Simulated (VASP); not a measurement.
Computed with PBE GGA, VASP's PBE PAW potentials (set 64) (plane waves; VASP).

The input files of a VASP run:

File KPOINTS:
```
Automatic mesh
0
gamma
  5 5 5
0 0 0
```

**INCAR**
```
SYSTEM = Sn
PREC = Accurate; ENCUT = 400; LREAL = F
LASPH = T
EDIFF = 1E-6; NELM = 100; ALGO = Normal
LMAXMIX = 4
ISMEAR = 0; SIGMA = 0.05
GGA = PE
ISIF = 2
LWAVE = F; LCHARG = F
```

### POSCAR
```
Sn
1.0
  0.0000000000   3.3093900000   3.3093900000
  3.3093900000   0.0000000000   3.3093900000
  3.3093900000   3.3093900000   0.0000000000
Sn
2
direct
  0.0000000000   0.0000000000   0.0000000000
  0.2500000000   0.2500000000   0.2500000000
```

POTCAR, in this order: Sn_d (PBE.64 set). Program: vasp_std.

Output of the run:

### OUTCAR
```
 ion  position               nearest neighbor table
   1  0.000  0.000  0.000-   2 2.87   2 2.87   2 2.87   2 2.87
   2  0.250  0.250  0.250-   1 2.87   1 2.87   1 2.87   1 2.87
  LATTYP: Found a face centered cubic cell.
 ALAT       =     6.6187800000
 Subroutine PRICEL returns:
 Original cell was already a primitive cell.
 Subroutine GETGRP returns: Found 48 space group operations
The static configuration has the point symmetry T_d .
 The point group associated with its full space group is O_h .
The dynamic configuration has the point symmetry T_d .
 Subroutine INISYM returns: Found 48 space group operations
 Subroutine IBZKPT returns following result:
 Found     10 irreducible k-points:

 Following reciprocal coordinates:
            Coordinates               Weight
  0.000000  0.000000  0.000000      1.000000
  0.200000  0.000000  0.000000      8.000000
  0.400000  0.000000  0.000000      8.000000
  0.200000  0.200000  0.000000      6.000000
  0.400000  0.200000  0.000000     24.000000
 -0.400000  0.200000  0.000000     24.000000
 -0.200000  0.200000  0.000000     12.000000
  0.400000  0.400000  0.000000      6.000000
 -0.400000  0.400000  0.000000     12.000000
 -0.400000  0.400000  0.200000     24.000000
   k-points           NKPTS =     10   k-points in BZ     NKDIM =     10   number of bands    NBANDS=     18
   number of dos      NEDOS =    301   number of ions     NIONS =      2
   total plane-waves  NPLWV =  32768
   dimension x,y,z NGX =    32 NGY =   32 NGZ =   32
   dimension x,y,z NGXF=    64 NGYF=   64 NGZF=   64
   ions per type =               2
   PREC   = accura    normal or accurate (medium, high low for compatibility)
   ISTART =      0    job   : 0-new  1-cont  2-samecut
   ICHARG =      2    charge: 1-file 2-atom 10-const
   ISPIN  =      1    spin polarized calculation?
   LNONCOLLINEAR =      F non collinear calculations
   LSORBIT =      F    spin-orbit coupling
   INIWAV =      1    electr: 0-lowe 1-rand  2-diag
...
```

OSZICAR:
```
       N       E                     dE             d eps       ncg     rms          rms(c)
DAV:   1     0.193856318927E+03    0.19386E+03   -0.13312E+04   362   0.189E+03
DAV:   2     0.108808466262E+02   -0.18298E+03   -0.18147E+03   360   0.408E+02
DAV:   3    -0.709204534351E+01   -0.17973E+02   -0.17913E+02   426   0.139E+02
DAV:   4    -0.764575772388E+01   -0.55371E+00   -0.55326E+00   406   0.273E+01
DAV:   5    -0.766617791641E+01   -0.20420E-01   -0.20420E-01   476   0.465E+00    0.299E+00
DAV:   6    -0.763134132682E+01    0.34837E-01   -0.27239E-02   438   0.232E+00    0.176E+00
DAV:   7    -0.761477847903E+01    0.16563E-01   -0.48160E-02   398   0.247E+00    0.170E-01
DAV:   8    -0.761672500869E+01   -0.19465E-02   -0.53656E-03   382   0.937E-01    0.592E-02
DAV:   9    -0.761721336954E+01   -0.48836E-03   -0.71417E-04   420   0.169E-01    0.156E-02
DAV:  10    -0.761722604648E+01   -0.12677E-04   -0.33942E-05   424   0.554E-02    0.608E-03
DAV:  11    -0.761723114901E+01   -0.51025E-05   -0.95238E-06   292   0.187E-02    0.193E-03
DAV:  12    -0.761723133643E+01   -0.18743E-06   -0.29696E-07   258   0.642E-03
   1 F= -.76172313E+01 E0= -.76165123E+01  d E =-.143810E-02
```

File OUTCAR:
```
------------------------ aborting loop because EDIFF is reached ----------------------------------------
  FORCE on cell =-STRESS in cart. coord.  units (eV):
  Direction    XX          YY          ZZ          XY          YZ          ZX
  --------------------------------------------------------------------------------------
  Total        0.3256185      0.3256185      0.3256185     -0.0000000     -0.0000000      0.0000000
  in kB        7.1969058      7.1969058      7.1969058     -0.0000000     -0.0000000      0.0000000
  external PRESSURE =       7.1969058 kB  Pullay stress =       0.0000000 kB
  volume of cell :       72.49
      direct lattice vectors                 reciprocal lattice vectors
     0.000000000  3.309390000  3.309390000    -0.151085245  0.151085245  0.151085245
     3.309390000  0.000000000  3.309390000     0.151085245 -0.151085245  0.151085245
     3.309390000  3.309390000  0.000000000     0.151085245  0.151085245 -0.151085245
 POSITION                                       TOTAL-FORCE (eV/Angst)
 -----------------------------------------------------------------------------------
      0.00000      0.00000      0.00000        -0.000000     -0.000000     -0.000000
      1.65470      1.65470      1.65470         0.000000      0.000000      0.000000
 -----------------------------------------------------------------------------------
    total drift:                               -0.000000      0.000000      0.000000
  FREE ENERGIE OF THE ION-ELECTRON SYSTEM (eV)
  ---------------------------------------------------
  free  energy   TOTEN  =        -7.6172313364 eV

  energy  without entropy=       -7.6157932334  energy(sigma->0) =       -7.61651228
```
(Selected blocks of OUTCAR.)

The compound is Sn in the diamond structure, grey tin, stable below 13 °C. The cell was not relaxed at this level. The k-mesh is coarse (spacing up to 0.33 per Å, 2π included), so the numbers may not be converged in it.
